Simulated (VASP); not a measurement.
The system is Ga2SnO.

```
Ga Sn O
1.0
     4.03786    0.00000    0.00000
     0.00000    4.03786    0.00000
     0.00000    0.00000    4.17005
Ga Sn O
2 1 1
Direct
  0.00000 0.50000 0.50000
  0.50000 0.00000 0.50000
  0.50000 0.50000 0.00000
  0.00000 0.00000 0.00000
```

The cell was built by a generator and needn't be a form met in nature.

| Property | Result |
| --- | --- |
| Program | VASP 6.6.1 |
| Task | relaxation of cell and atoms |
| Functional | PBE |
| Potentials or basis | VASP PAW PBE potentials, release 64 (Ga_d, Sn_d, O) |
| Cutoff | 520 eV |
| k mesh | 4 × 4 × 4 |
| Occupations | gaussian, width 0.15 eV |
| Spin | no spin polarisation |

At the start: pressure 4.0 GPa; volume 17.00 Å³/atom.

Problem. How do energy, volume and symmetry change on relaxing?

Solution. Over 15 steps the energy falls by 230.1 meV/atom and the volume is 17.44 Å³/atom (+2.6 %); space group P4/mmm (No. 123, to 0.05 Å).

Step by step:
```
step  energy change (eV)  largest force (eV/Å)  pressure (GPa)  volume (Å³)
   1              0.0000                0.0000            3.98        67.99
   2             -0.1765                0.0000           -0.09        72.18
   3             -0.2422                0.0000           -3.89        76.43
   4             -0.3578                0.0000           -4.11        76.68
   5             -0.6433                0.0000           -4.91        76.91
   6             -0.6315                0.0000           -4.20        75.26
   7             -0.7465                0.0000           -6.31        76.73
   8             -0.7536                0.0000           -5.17        75.89
   9             -0.7843                0.0000           -6.00        76.52
  10             -0.9073                0.0000           -0.25        70.28
  11             -0.9080                0.0000           -2.04        70.67
  12             -0.9077                0.0000            0.42        70.40
  13             -0.9079                0.0000           -0.96        70.53
  14             -0.9177                0.0000            0.17        70.05
  15             -0.9203                0.0000            0.25        69.76
```

Final structure:
```
Ga Sn O
1.0
     3.61499    0.00000    0.00000
     0.00000    3.61499    0.00000
     0.00000    0.00000    5.33849
Ga Sn O
2 1 1
Cartesian
  0.0000 1.8075 2.6692
  1.8075 0.0000 2.6692
  1.8075 1.8075 0.0000
  0.0000 0.0000 0.0000
```

Caveat: the k mesh is coarse (spacing up to 0.39 Å⁻¹), so the values aren't converged; the relaxation stopped at a loose force limit of 0.08 eV/Å, so its end isn't a converged minimum.

The PBE cell relaxation behind this (4 atoms in its input) took 3.1 min (wall time) on one MPI rank of Intel Xeon Platinum 8259CL (Skylake/Cascade Lake). Command: `mpirun -np 1 vasp_std > vasp.out`. The host was shared with other jobs, which can slow a run.
